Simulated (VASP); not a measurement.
Write the native input for VASP 6.6.1 that does the following.

- Task: single point
- Functional: PBE
- Dispersion: D3(BJ)
- Potentials or basis: VASP PAW PBE potentials, release 64 (In_d, P, Cl)
- Cutoff: 400 eV
- k mesh: 2 × 2 × 1
- Occupations: gaussian, width 0.05 eV
- Spin: no spin polarisation
- Further INCAR settings: LREAL = Auto; ALGO = Normal; EDIFF = 1e-07; NBANDS = 214; ISYM = 0

The structure of In10P10Cl lies in POSCAR:

```
In10P10Cl
1.0
    8.3000193976      0.0000000000      0.0000000000
    0.0000000000     11.7380000000      0.0000000000
    0.0000000000      0.0000000000     23.8000193976
In P Cl
20 20 2
Direct
    0.0000000000      0.0000000000      0.1050419312
    0.7500000000      0.2500000000      0.1922269378
    0.2500000000      0.2500000000      0.1922269378
    0.5000000000      0.0000000000      0.1050419312
    0.5000000000      0.0000000000      0.2794119445
    0.2500000000      0.2500000000      0.3665969511
    0.7500000000      0.2500000000      0.3665969511
    0.0000000000      0.0000000000      0.2794119445
    0.0000000000      0.0000000000      0.4537819578
    0.5000000000      0.0000000000      0.4537819578
    0.0000000000      0.5000000000      0.1050419312
    0.7500000000      0.7500000000      0.1922269378
    0.2500000000      0.7500000000      0.1922269378
    0.5000000000      0.5000000000      0.1050419312
    0.5000000000      0.5000000000      0.2794119445
    0.2500000000      0.7500000000      0.3665969511
    0.7500000000      0.7500000000      0.3665969511
    0.0000000000      0.5000000000      0.2794119445
    0.0000000000      0.5000000000      0.4537819578
    0.5000000000      0.5000000000      0.4537819578
    0.0000000000      0.3750000000      0.1922269378
    0.5000000000      0.3750000000      0.1922269378
    0.7500000000      0.1250000000      0.1050419312
    0.2500000000      0.1250000000      0.1050419312
    0.5000000000      0.3750000000      0.3665969511
    0.0000000000      0.3750000000      0.3665969511
    0.2500000000      0.1250000000      0.2794119445
    0.7500000000      0.1250000000      0.2794119445
    0.7500000000      0.1250000000      0.4537819578
    0.2500000000      0.1250000000      0.4537819578
    0.0000000000      0.8750000000      0.1922269378
    0.5000000000      0.8750000000      0.1922269378
    0.7500000000      0.6250000000      0.1050419312
    0.2500000000      0.6250000000      0.1050419312
    0.5000000000      0.8750000000      0.3665969511
    0.0000000000      0.8750000000      0.3665969511
    0.2500000000      0.6250000000      0.2794119445
    0.7500000000      0.6250000000      0.2794119445
    0.7500000000      0.6250000000      0.4537819578
    0.2500000000      0.6250000000      0.4537819578
    0.5000000000      0.5000000000      0.5563028826
    0.2500000000      0.6250000000      0.5415970123
```

The cell was built by a generator and needn't be a form met in nature.

The input as run:

INCAR

```
SYSTEM = In10P10Cl
PREC = Accurate
ENCUT = 400
EDIFF = 1E-7
ISMEAR = 0
SIGMA = 0.05
LREAL = Auto
LASPH = .True.
NELM = 100
ALGO = Normal
ISIF = 2
LWAVE = .False.
LCHARG = .False.
GGA = PE
IVDW = 12
NBANDS = 214
ISYM = 0
```

KPOINTS

```
regular mesh
0
Gamma
  2 2 1
  0 0 0
```

Potentials or basis: VASP PAW PBE potentials, release 64 (In_d, P, Cl).

Command:

```sh
$ cat potpaw_PBE.64/In_d/POTCAR potpaw_PBE.64/P/POTCAR potpaw_PBE.64/Cl/POTCAR > POTCAR
$ mpirun -np 8 vasp_std > vasp.out
```

Results of the run:

The largest force is 3.093 eV/Å and the band gap on the k mesh is 0.26 eV, indirect (least direct gap 0.30 eV). The dispersion energy per atom is -0.237 eV.

Caveat: spin-orbit coupling is left out, which moves the levels of the heavy elements.

Wall time 11 min on 8 MPI ranks on Intel(R) Xeon(R) Platinum 8559C (Emerald Rapids) (shared host), peak memory 0.49 GiB a rank.
